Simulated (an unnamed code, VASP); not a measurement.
# MgCdTe2: VASP beside the unnamed code

Aim: how closely do two programs agree when they are given the same cell, functional and k mesh? The cell is generated by rule, not measured, and may not be a known phase. The cell is taken from a series of runs on this material, whose earlier steps may have relaxed, scaled, displaced or heated it; both programs get it as it stands.

Calculated with the unnamed code; plane waves, with VASP 6.6.1 beside it; HSE06.

The structure was built from a prototype and need not be the compound's stable phase.

**1. The starting structure**

Symmetry: P-4m2, No. 115, tetragonal system. Conventional cell: a = 4.576 Å, b = 4.576 Å, c = 6.446 Å, α = 90.00°, β = 90.00°, γ = 90.00°. Nearest to Cd lie 4 Te at 2.81 Å. Nearest to Te lie 2 Mg at 2.79 Å and 2 Cd at 2.81 Å. Nearest to Mg lie 4 Te at 2.79 Å. It derives from CdTe. Farther neighbours and most contacts between anions are not listed.

**2. The unnamed code: single point, HSE06**

The unnamed code runs on its PAW soft_1 files.

With cell and atoms fixed, the geometry can't cause a difference; cores, projectors, grids and the points listed under the comparison can.

File input.yaml:

```yaml
crystal:
  lattice:
    - [4.5763723604, 0.0, 0.0]
    - [0.0, 4.5763129281, 0.0]
    - [0.0, 0.0, 6.4455745465]
  atoms:
    - { symbol: Cd, position: [0.0, 0.0, 0.1247966976] }
    - { symbol: Te, position: [0.5, 0.0, 0.378355293] }
    - { symbol: Mg, position: [0.5, 0.5, 0.6248127342] }
    - { symbol: Te, position: [0.0, 0.5, 0.8712558523] }
kpoints:
  mp_grid: { grid: [4, 4, 2] }
  band_path:
    path:
      - [0.0, 0.0, 0.0]
      - [0.5, 0.0, 0.0]
      - [0.5, 0.5, 0.0]
      - [0.0, 0.5, 0.0]
      - [0.0, 0.0, 0.5]
      - [0.5, 0.0, 0.5]
      - [0.5, 0.5, 0.5]
      - [0.0, 0.5, 0.5]
    npoints: 1
hamiltonian:
  xc: hse06
  pseudopotentials: { kind: paw, paw: { folder: soft_1 } }
scf:
  occupations: { method: fixed }
  n_extra_bands: 5
output:
  eigenvalues: true
  write_density: true
  write_potential: true
  elf: true
  volumetric_format: npy
```

Started as:

```bash
$ dft run input.yaml --threads 4 --pin off --max-ram 17510MiB --backend cpu --events-out ev --progress --plain --runs-dir out
```

Numbers of over 12 decimals in the logs are rounded to 6 here.

Log:

```text
Warning: 4 symmetry operations that the atoms keep within the bar at which the run's group was sought (crystal.symmetry.tolerance 1.0e-5, or twice it) were not taken beside the 4 unitary ones that the detection took (of a slab, those that keep its plane). If the more symmetric cell is meant, write the vectors of crystal.lattice to more decimals, or, with the positions in fractional coordinates, give it by lengths and [...]
scf.n_extra_bands = 5 over 31 filled bands (N_el = 62.0): the run solves 36 bands
Engine: dft, aarch64-unknown-linux-gnu
Pseudopotentials: kind: paw
Pseudopotential: Cd, paw, valence charge 20, recommended cutoff 420 eV (normal), soft_1/Cd.paw
Pseudopotential: Te, paw, valence charge 16, recommended cutoff 420 eV (normal), soft_1/Te.paw
Pseudopotential: Mg, paw, valence charge 10, recommended cutoff 420 eV (normal), soft_1/Mg.paw
Functional definition: HSE06
  parameter a = 0.25
  parameter omega = 0.11/bohr
  exchange = pbe_x - a*pbe_x_sr(omega) + a*exact_x_sr(omega)
  correlation = pbe_c
davidson cushion auto → on  (no smearing: the cushion is to keep the highest requested band from converging to the state above it; pin scf.eigensolver.cushion to override)
Crystal: 4 atoms, lattice volume = 134.989 Å³
Basis set: ecut = 420 eV, 2661 PW (Γ)
Bands: 36, of which v1, the nominal top of the filled ones, is band 31 counted from 1 (30 counted from 0)
Symmetry: 4 space group operations
Space group: Pmm2 (ITA 25), of the structure as read, at distance tolerance 5.1e-5 Å
k-points: 18 of 32
Non-local potential: Cd, projectors of the file, l = 0: 3, l = 1: 2, l = 2: 2, l = 3: 1
Non-local potential: Te, projectors of the file, l = 0: 2, l = 1: 2, l = 2: 2, l = 3: 1
Non-local potential: Mg, projectors of the file, l = 0: 3, l = 1: 2, l = 2: 1
PAW form: soft (Blöchl's): semilocal exchange-correlation on the pseudo side does not see the compensation charge
PAW frozen core: Cd, regenerated for the run's functional, and the local potential with it (the file was generated under x = pbe(κ = 0.804, μ = 0.219515), c = pbe(β = 0.066725))
PAW frozen core: Te, regenerated for the run's functional, and the local potential with it (the file was generated under x = pbe(κ = 0.804, μ = 0.219515), c = pbe(β = 0.066725))
PAW frozen core: Mg, regenerated for the run's functional, and the local potential with it (the file was generated under x = pbe(κ = 0.804, μ = 0.219515), c = pbe(β = 0.066725))
PAW one-centre angular grid: Cd, 590 points (default); XC on 64 Gauss nodes
PAW one-centre angular grid: Te, 590 points (default); XC on 64 Gauss nodes
PAW one-centre angular grid: Mg, 110 points (default); XC on 96 Gauss nodes
Initial density: superposition of atomic densities (chi_scale 0.1, normalization cell, long waves kept (reshape's long-wave potential 0.01 eV rms))
Initial wavefunctions: pseudopotential atomic-orbital guess
Functional: x = pbe(κ = 0.804, μ = 0.219515), c = pbe(β = 0.066725), warm-up for x = pbe(κ = 0.804, μ = 0.219515) + 0.25 (exact − pbe) at short range (hse, ω = 0.207870 Å⁻¹), c = pbe(β = 0.066725); HSE06 as pw.x's `hse` composes it (authors' and Libxc's form: `xc: wpbeh`)
SCF iter   1: F=—  HF=-24141.029076 eV  |F-HF|=—  |Δ(HF+E_count)|=         —  Δρ=2.52e-2  dr2=7.59e-1  ethr=1.00e-1  ⟨swp⟩=7.3  Hψ=1931  notcnv=0
preconditioner: auto → none  [insulator: Δε(μ)=1.434 eV  Ē_g=9.873 eV  n_scr=36 (ndim 8)  ℏωp=16.3 eV  f_vac=0.100]
SCF iter   2: F=—  HF=-24141.027209 eV  |F-HF|=—  |Δ(HF+E_count)|=   1.87e-3  Δρ=1.04e-2  dr2=1.71e-1  ethr=1.22e-3  ⟨swp⟩=4.9  Hψ=2097  notcnv=0  defer=11
SCF iter   3: F=—  HF=-24141.038146 eV  |F-HF|=—  |Δ(HF+E_count)|=   1.09e-2  Δρ=5.25e-3  dr2=4.32e-2  ethr=2.75e-4  ⟨swp⟩=3.8  Hψ=1630  notcnv=0  defer=1
SCF iter   4: F=—  HF=-24141.043798 eV  |F-HF|=—  |Δ(HF+E_count)|=   5.65e-3  Δρ=1.77e-3  dr2=6.11e-3  ethr=6.96e-5  ⟨swp⟩=4.0  Hψ=1640  notcnv=0  defer=2
iter 5 solved again at ethr=5.46e-7 eV; its pass at ethr=9.85e-6 eV (dr2=3.38e-4 eV) is discarded
SCF iter   5: F=—  HF=-24141.043346 eV  |F-HF|=—  |Δ(HF+E_count)|=   4.52e-4  Δρ=5.87e-4  dr2=3.38e-4  ethr=5.46e-7  ⟨swp⟩=3.0  Hψ=3206  notcnv=0  defer=2
SCF iter   6: F=-24141.043393 eV  HF=-24141.043385 eV  |F-HF|=8.18e-6  |Δ(HF+E_count)|=   3.95e-5  Δρ=1.73e-4  dr2=2.05e-5  ethr=5.45e-7  ⟨swp⟩=3.2  Hψ=1669  notcnv=0  defer=2
SCF 1 stopped early in 6 iterations: F = -24141.043393 eV  dr2 = 2.05e-5
  greatest PAW one-centre occupation: 1.000 electrons in one spin orbital (limit 2), on the Cd atom at site 0 (counted from 0), in its partial waves of l = 0
Initial density: handed on by an earlier stage of this run
Initial wavefunctions: those handed on with the density
Functional: x = pbe(κ = 0.804, μ = 0.219515) + 0.25 (exact − pbe) at short range (hse, ω = 0.207870 Å⁻¹), c = pbe(β = 0.066725); HSE06 as pw.x's `hse` composes it (authors' and Libxc's form: `xc: wpbeh`)
Exchange kernel: α = 0.2500, screened, ω = 0.2079 Å⁻¹, Wigner–Seitz truncation, v(0) = 1028.0384 eV·Å³, q-mesh 4×4×2, nearest image of the exchange supercell L = 12.89 Å, pair-density grid 24×24×30, without the augmentation charges, whose exchange is taken in its separable form by FFT convolution over the k-point mesh (sized by the pseudopotential files, 32×32×45 at the most), smooth part of the exact exchange by density-matrix convolution
Frozen-core exchange: fock
SCF iter   1: F=—  HF=-24154.329179 eV  |F-HF|=—  |Δ(HF+E_count)|=         —  Δρ=4.63e-3  dr2=2.09e-2  ethr=3.31e-7  ⟨swp⟩=7.7  Hψ=3351  notcnv=0
preconditioner: auto → none  [insulator: Δε(μ)=2.346 eV  Ē_g=11.471 eV  n_scr=36 (ndim 8)  ℏωp=16.3 eV  f_vac=0.154]
SCF iter   2: F=—  HF=-24154.323355 eV  |F-HF|=—  |Δ(HF+E_count)|=   5.82e-3  Δρ=1.23e-3  dr2=2.29e-3  ethr=3.31e-7  ⟨swp⟩=4.1  Hψ=2491  notcnv=0
SCF iter   3: F=—  HF=-24154.334644 eV  |F-HF|=—  |Δ(HF+E_count)|=   1.13e-2  Δρ=1.01e-3  dr2=9.11e-4  ethr=3.31e-7  ⟨swp⟩=4.8  Hψ=2444  notcnv=0
SCF iter   4: F=—  HF=-24154.334462 eV  |F-HF|=—  |Δ(HF+E_count)|=   1.83e-4  Δρ=2.04e-4  dr2=5.36e-5  ethr=3.31e-7  ⟨swp⟩=3.2  Hψ=1912  notcnv=0
SCF iter   5: F=—  HF=-24154.334667 eV  |F-HF|=—  |Δ(HF+E_count)|=   2.05e-4  Δρ=9.97e-5  dr2=1.36e-5  ethr=5.12e-8  ⟨swp⟩=4.2  Hψ=1914  notcnv=0
SCF iter   6: F=-24154.334663 eV  HF=-24154.334663 eV  |F-HF|=7.58e-8  |Δ(HF+E_count)|=   3.55e-6  Δρ=1.27e-5  dr2=1.12e-6  ethr=2.05e-8  ⟨swp⟩=3.0  Hψ=1727  notcnv=0
SCF 2 stopped early in 6 iterations: F = -24154.334663 eV  dr2 = 1.12e-6
hybrid outer 1: dexx = +1.290e-2 eV, tail = 7.70e-5 eV
Exchange kernel: α = 0.2500, screened, ω = 0.2079 Å⁻¹, Wigner–Seitz truncation, v(0) = 1028.0384 eV·Å³, q-mesh 4×4×2, nearest image of the exchange supercell L = 12.89 Å, pair-density grid 24×24×30, without the augmentation charges, whose exchange is taken in its separable form by FFT convolution over the k-point mesh (sized by the pseudopotential files, 32×32×45 at the most), smooth part of the exact exchange by density-matrix convolution
Frozen-core exchange: fock
SCF iter   1: F=—  HF=-24154.334556 eV  |F-HF|=—  |Δ(HF+E_count)|=         —  Δρ=3.54e-5  dr2=1.04e-6  ethr=6.21e-7  ⟨swp⟩=3.1  Hψ=1494  notcnv=0
preconditioner: auto → none  [insulator: Δε(μ)=2.399 eV  Ē_g=11.434 eV  n_scr=36 (ndim 8)  ℏωp=16.3 eV  f_vac=0.156]
SCF iter   2: F=—  HF=-24154.334557 eV  |F-HF|=—  |Δ(HF+E_count)|=   8.99e-7  Δρ=1.63e-5  dr2=3.02e-7  ethr=1.56e-9  ⟨swp⟩=4.4  Hψ=2307  notcnv=0
iter 3 solved again at ethr=4.04e-11 eV; its pass at ethr=4.38e-10 eV (dr2=2.50e-8 eV) is discarded
SCF iter   3: F=-24154.334557 eV  HF=-24154.334557 eV  |F-HF|=4.82e-9  |Δ(HF+E_count)|=   8.76e-8  Δρ=6.98e-6  dr2=2.72e-8  ethr=4.04e-11  ⟨swp⟩=2.4  Hψ=3076  notcnv=0
SCF 3 converged in 3 iterations: F = -24154.334557 eV  dr2 = 2.72e-8
hybrid outer 2: dexx = +6.508e-7 eV, tail = 1.28e-7 eV, Δε = 3.73e-3 eV (about 2.34e-4 eV left of the loop's levels)
the search or the solves at the SCF's close seem to have found levels that the self-consistency loop had missed (the run counts 1). By its estimate they hold under 1e-12 electrons; where the run keeps them, the occupations were computed again with them
NSCF: frozen V_eff on 8 k-points
hybrid SCF converged: 2 outer / 9 inner (+6 warm-up), last move |dexx| = 6.51e-7 eV, tail = 1.28e-7 eV
Stability not checked: this state was not tested for a lower state beside it, because the functional holds exact exchange (a hybrid, or Hartree-Fock), whose exchange loop this test does not read (fock_operator; see scf.lower_state_search)
Free energy (F): -24154.334557 eV
Frozen-core exchange: fock
Harris-Foulkes:  -24154.334557 eV  (|F-HF|=4.82e-9)
Internal energy: -24154.334557 eV  (E = F + TS)
E sigma→0 (E₀):  -24154.334557 eV
Fermi energy:    5.407192 eV
--- Per-component energies (eV) ---
  E_band       = -1626.038829
  E_kinetic    = 855.918758
  E_local      = -9787.325780  (includes V_loc(G=0)·N_el)
  E_nonlocal   = 445.826811
  E_hartree    = 4431.201108
  E_xc         = -343.214023
  E_vxc        = -346.112446  (∫ρ·V_xc dr)
  E_exx        = -230.198637  (= α·E_x^exact, valence–valence)
  E_paw        = -13617.050859  (= ΣΔE_a)
  E_vpaw       = -1196.346557  (= ΣTr[D̂ρ^β])
  E_aug_tail   = 0.000354  (compensation charges beyond the density's cutoff)
  E_ewald      = -5908.494000
  E_core_change = -0.998289  (= ΣΔE_core)
  E_smearing   = -0.000000  (= −TS)
  E_closure    = -0.000000  (closes the sum)
  Σ components = -24154.334557   (vs F -24154.334557, Δ=0.00e0)
--- Band table (eV; the first three rows and the last of 18) ---
  k-point 0: bands = [... 27 lower, 3.7248, 5.3746, 5.4072, 5.4072, 7.8055, 8.8731, 9.3624, 11.3311, ... 1 higher]
  k-point 1: bands = [... 27 lower, 4.2403, 4.2407, 4.6538, 4.6540, 9.5107, 9.7970, 9.9626, 10.1052, ... 1 higher]
  k-point 2: bands = [... 27 lower, 3.6780, 4.0199, 4.7365, 5.2616, 9.0653, 9.5697, 10.9163, 11.3660, ... 1 higher]
  k-point 17: bands = [... 27 lower, 3.0173, 3.2386, 3.4603, 3.4605, 10.8084, 10.8086, 11.0333, 11.7384, ... 1 higher]
```

Wall time 51 s (4 threads of Arm Neoverse V1, shared host); peak memory 2.4 GiB.

**3. VASP: single point, HSE06**

The same cell, functional and mesh now go to VASP, with its own data sets.

Lines of VASP's logs that name or quote its potential files are left out.

The run reads the wave functions of an earlier VASP run, which isn't shown here.

File INCAR:

```
SYSTEM = MgCdTe2
PREC = Accurate
ENCUT = 400
EDIFF = 1E-06
NELM = 100
ISMEAR = 0
SIGMA = 0.01
LREAL = .FALSE.
ALGO = Normal
LHFCALC = .TRUE.
AEXX = 0.25
GGA = PE
HFSCREEN = 0.208
LASPH = .TRUE.
NBANDS = 19
PRECFOCK = Fast
LORBIT = 11
LWAVE = .FALSE.
LCHARG = .FALSE.
KPAR = 4
NCORE = 2
ISIF = 2
```

File POSCAR:

```
MgCdTe2
1.0
    4.5763723604      0.0000000000      0.0000000000
    0.0000000000      4.5763129281      0.0000000000
    0.0000000000      0.0000000000      6.4455745465
Cd Te Mg
1 2 1
Direct
    0.0000000000      0.0000000000      0.1247966976
    0.5000000000      0.0000000000      0.3783552930
    0.0000000000      0.5000000000      0.8712558523
    0.5000000000      0.5000000000      0.6248127342
```

File KPOINTS:

```
Automatic mesh
0
Gamma
4 4 2
0 0 0
```

Potentials, in the order of the species: Cd, Te and Mg (PBE family, release 64).

Started as:

```bash
$ mpirun -np 8 vasp_std
```

Log:

```text
[banner, memory and clock lines left out]
running    8 mpi-ranks, on    1 nodes
 distrk:  each k-point on    2 cores,    4 groups
 distr:  one band on    2 cores,    1 groups

 POSCAR found type information on POSCAR CdTeMg
 POSCAR found :  3 types and       4 ions
 LDA part: xc-table for (Slater+PW92), standard interpolation
 found WAVECAR, reading the header
 POSCAR, INCAR and KPOINTS ok, starting setup
 FFT: planning ... GRIDC
 FFT: planning ... GRID_SOFT
 FFT: planning ... GRID
 reading WAVECAR
 the WAVECAR file was read successfully
 initial charge from wavefunction
 entering main loop
       N       E                     dE             d eps       ncg     rms          rms(c)
DAV:   1    -0.135412163150E+02   -0.13541E+02   -0.22291E+00   684   0.101E+01    0.134E+01
DAV:   2    -0.135541529674E+02   -0.12937E-01   -0.79538E-02   723   0.287E+00    0.875E+00
DAV:   3    -0.135529494836E+02    0.12035E-02   -0.56771E-03   941   0.679E-01    0.545E+00
DAV:   4    -0.135525223983E+02    0.42709E-03   -0.48160E-04   750   0.169E-01    0.326E+00
DAV:   5    -0.135523957014E+02    0.12670E-03   -0.12281E-04   743   0.690E-02    0.195E+00
DAV:   6    -0.135523628759E+02    0.32826E-04   -0.32705E-05   755   0.358E-02    0.117E+00
DAV:   7    -0.135523552416E+02    0.76343E-05   -0.62694E-06   767   0.167E-02    0.696E-01
DAV:   8    -0.135523543550E+02    0.88666E-06   -0.18739E-06   608   0.956E-03
   1 F= -.13552354E+02 E0= -.13552354E+02  d E =-.401821E-21
```

Hardware: 8 MPI ranks of AMD EPYC 7R43 (Zen 3), shared host.

Parts of OUTCAR (step 3):

```text
ion  position               nearest neighbor table
   1  0.000  0.000  0.125-   3 2.81   3 2.81   2 2.81   2 2.81
   2  0.500  0.000  0.378-   4 2.79   4 2.79   1 2.81   1 2.81
   3  0.000  0.500  0.871-   4 2.79   4 2.79   1 2.81   1 2.81
   4  0.500  0.500  0.625-   3 2.79   3 2.79   2 2.79   2 2.79

  LATTYP: Found a simple orthorhombic cell.
 ALAT       =     4.5763129281
 B/A-ratio  =     1.0000129869
 C/A-ratio  =     1.4084645538

 Subroutine GETGRP returns: Found  4 space group operations
 (whereof  4 operations were pure point group operations)

The static configuration has the point symmetry C_2v.

 Found     18 irreducible k-points:

   k-points           NKPTS =     18   k-points in BZ     NKDIM =     32   number of bands    NBANDS=     19

   dimension x,y,z NGX =    30 NGY =   30 NGZ =   42
   dimension x,y,z NGXF=    60 NGYF=   60 NGZF=   84

   ENCUT  =  400.0 eV  29.40 Ry    5.42 a.u.   7.46  7.46 10.51*2*pi/ulx,y,z

   NELECT =      26.0000    total number of electrons

 k-points in reciprocal lattice and weights: Automatic mesh
   0.00000000  0.00000000  0.00000000       0.031
   0.25000000  0.00000000  0.00000000       0.062
   0.50000000  0.00000000  0.00000000       0.031
   0.00000000  0.25000000  0.00000000       0.062
   0.25000000  0.25000000  0.00000000       0.125
   0.50000000  0.25000000  0.00000000       0.062
   0.00000000  0.50000000  0.00000000       0.031
   0.25000000  0.50000000  0.00000000       0.062
   0.50000000  0.50000000  0.00000000       0.031
[...]
0.25000000  0.50000000  0.50000000       0.062
   0.50000000  0.50000000  0.50000000       0.031

  exchange ACFDT corr.  =         0.00000000  see jH, gK, PRB 81, 115126

 average (electrostatic) potential at core
       1 -32.5709       2 -87.2333       3 -87.2335       4 -34.8609

 E-fermi :   1.6723

 k-point     1 :       0.0000    0.0000    0.0000
  band No.  band energies     occupation
    ...
      9      -0.0765      2.00000
     10      -0.0764      2.00000
     11       1.5760      2.00000
     12       1.6080      2.00000
     13       1.6080      2.00000
     14       3.9206      0.00000
     15       5.0670      0.00000
     16       5.5565      0.00000
     17       7.5292      0.00000
     18       7.5294      0.00000
    ...

 k-point     2 :       0.2500    0.0000    0.0000
  band No.  band energies     occupation
    ...
      9      -0.8323      2.00000
     10      -0.1352      2.00000
     11       0.2192      2.00000
     12       0.9365      2.00000
     13       1.4622      2.00000
     14       5.2284      0.00000
     15       5.7405      0.00000
     16       7.1182      0.00000
     17       7.5654      0.00000
     18       7.8586      0.00000
    ...

 k-point     3 :       0.5000    0.0000    0.0000
  band No.  band energies     occupation
    ...
      9      -1.4481      2.00000
     10      -0.4308      2.00000
     11      -0.3001      2.00000
     12       0.7871      2.00000
     13       1.0370      2.00000
     14       5.9984      0.00000
     15       6.4189      0.00000
     16       7.9523      0.00000
     17       7.9869      0.00000
     18       8.2900      0.00000
    ...

  Total        0.6571857      0.6582787      0.5060345      0.0000000      0.0000000      0.0000000
  in kB        7.8000962      7.8130699      6.0060928      0.0000000      0.0000000      0.0000000
  external PRESSURE =       7.2064196 kB  Pullay stress =       0.0000000 kB

  energy-cutoff  :      400.00
  volume of cell :      134.99
      direct lattice vectors                 reciprocal lattice vectors
     4.576372360  0.000000000  0.000000000     0.218513688  0.000000000  0.000000000
     0.000000000  4.576312928  0.000000000     0.000000000  0.218516525  0.000000000
     0.000000000  0.000000000  6.445574546     0.000000000  0.000000000  0.155145207

 POSITION                                       TOTAL-FORCE (eV/Angst)
 -----------------------------------------------------------------------------------
      0.00000      0.00000      0.80439         0.000000      0.000000      0.000498
      2.28819      0.00000      2.43872         0.000000      0.000000      0.151670
      0.00000      2.28816      5.61574         0.000000      0.000000     -0.151894
      2.28819      2.28816      4.02728         0.000000      0.000000     -0.000274
 -----------------------------------------------------------------------------------
    total drift:                               -0.000028     -0.000013      0.000033

  FREE ENERGIE OF THE ION-ELECTRON SYSTEM (eV)
  ---------------------------------------------------
  free  energy   TOTEN  =       -13.5523543550 eV

  energy  without entropy=      -13.5523543550  energy(sigma->0) =      -13.55235435

 total charge
# of ion       s       p       d       tot
------------------------------------------
    1        0.435   0.309   9.572  10.317
    2        1.302   2.278   0.015   3.595
    3        1.302   2.278   0.015   3.595
    4        0.171   0.131   0.025   0.327
--------------------------------------------------
tot          3.211   4.996   9.626  17.833

[... 3 further parts left out ...]
```

The run ends at a pressure of 0.72 GPa, with forces up to 0.15 eV/Å.

**4. Differences**

Known differences besides the potentials themselves: exact exchange at q = 0 is treated differently, which shows on coarse meshes; VASP keeps PBE cores, the unnamed code makes them for the functional; fixed occupations in the unnamed code, narrow Gaussian smearing in VASP; the data sets hold 62 valence electrons in the unnamed code (on its PAW soft_1 files) and 26 in VASP; the cutoff is 420 eV in the unnamed code and 400 eV in VASP; VASP takes a coarser grid for exact exchange (PRECFOCK = Fast). Total energies have different zeros and are not compared.

The two programs side by side:

```
              quantity  unnamed  VASP  difference
gap on the k mesh (eV)   2.398  2.313      +0.086
```

A gap on the mesh is an upper bound, since the band edges may lie between its points.

**5. Outcome**

```
difference in gap on the k mesh (single point, HSE06) : 0.086 eV
```

The difference in gap on the k mesh is 0.086 eV (single point, HSE06), beyond the 0.08 eV picked in this series as the mark of a large difference. The data sets hold unlike numbers of valence electrons (62 in the unnamed code and 26 in VASP), so part of the differences may come from the potentials. What causes the difference of the single point, HSE06 pair stays open here. Such differences can come from data sets, numerical settings and the points named under the comparisons, not from the functional's error against experiment.

[Lines on the potential files, build, host, timing and source positions are cut from VASP's logs without a mark.]

[Logs are printed without paths, hosts, clocks, repeated set-up lines and the standing remarks that a program may print on its own settings, such as how far it seeks lower states.]

[Hosts, paths, dates, database ids (printed as entryN), source tags and the programs' standing remarks are cut or masked in the printed files.]

[VASP runs that did not converge can be left out without a line of their own.]
